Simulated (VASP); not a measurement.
An input for Quantum ESPRESSO's pw.x (written as the equivalent of a VASP run, and not itself run):

```
&CONTROL
  calculation = 'scf'
  pseudo_dir = './pseudo'
  outdir = './out'
  tprnfor = .true.
  tstress = .true.
/
&SYSTEM
  ibrav = 0
  nat = 2
  ntyp = 1
  ecutwfc = 74
  occupations = 'smearing'
  smearing = 'fermi-dirac'
  degauss = 0.00735
  input_dft = 'pbe'
/
&ELECTRONS
  conv_thr = 7.3e-08
  electron_maxstep = 100
/
ATOMIC_SPECIES
  Os 190.230 Os.upf
CELL_PARAMETERS angstrom
     2.7461300    0.0000000    0.0000000
    -1.3730650    2.3782180    0.0000000
     0.0000000    0.0000000    4.3263100
ATOMIC_POSITIONS crystal
  Os   0.3395030  0.6520800  0.2444450
  Os   0.6604970  0.3479200  0.7555550
K_POINTS automatic
  9 9 5 0 0 0
```

Q: Translate this input to VASP (INCAR, KPOINTS, POSCAR, choice of POTCAR).

A: One answer among several that fit: 
**INCAR**
```
SYSTEM = Os
PREC = Accurate; ENCUT = 300; LREAL = .FALSE.
LASPH = .TRUE.
EDIFF = 1E-6; NELM = 100; ALGO = Normal
LMAXMIX = 6
ISMEAR = -1; SIGMA = 0.1
GGA = PE
ISIF = 2
LWAVE = .FALSE.; LCHARG = .FALSE.
```

### KPOINTS
```
Automatic mesh
0
Gamma
 9 9 5
0 0 0
```

### POSCAR
```
Os
1
    2.7461300000     0.0000000000     0.0000000000
   -1.3730650000     2.3782180000     0.0000000000
    0.0000000000     0.0000000000     4.3263100000
Os
2
Direct
  0.3395030000   0.6520800000   0.2444450000
  0.6604970000   0.3479200000   0.7555550000
```

POTCAR, in this order: Os (PBE.64 set). Program: vasp_std.

What does not carry over: the potentials are each code's own (VASP's PAW set, PseudoDojo norm-conserving files in pw.x), so ENCUT and ecutwfc are chosen apart and not converted; conv_thr bounds pw.x's estimated SCF error, while EDIFF bounds the energy change between steps.

The structure comes from a computed database's Os entry; how it stands against other phases isn't given here. The cell was not relaxed at this level, atoms are displaced from their ideal sites.
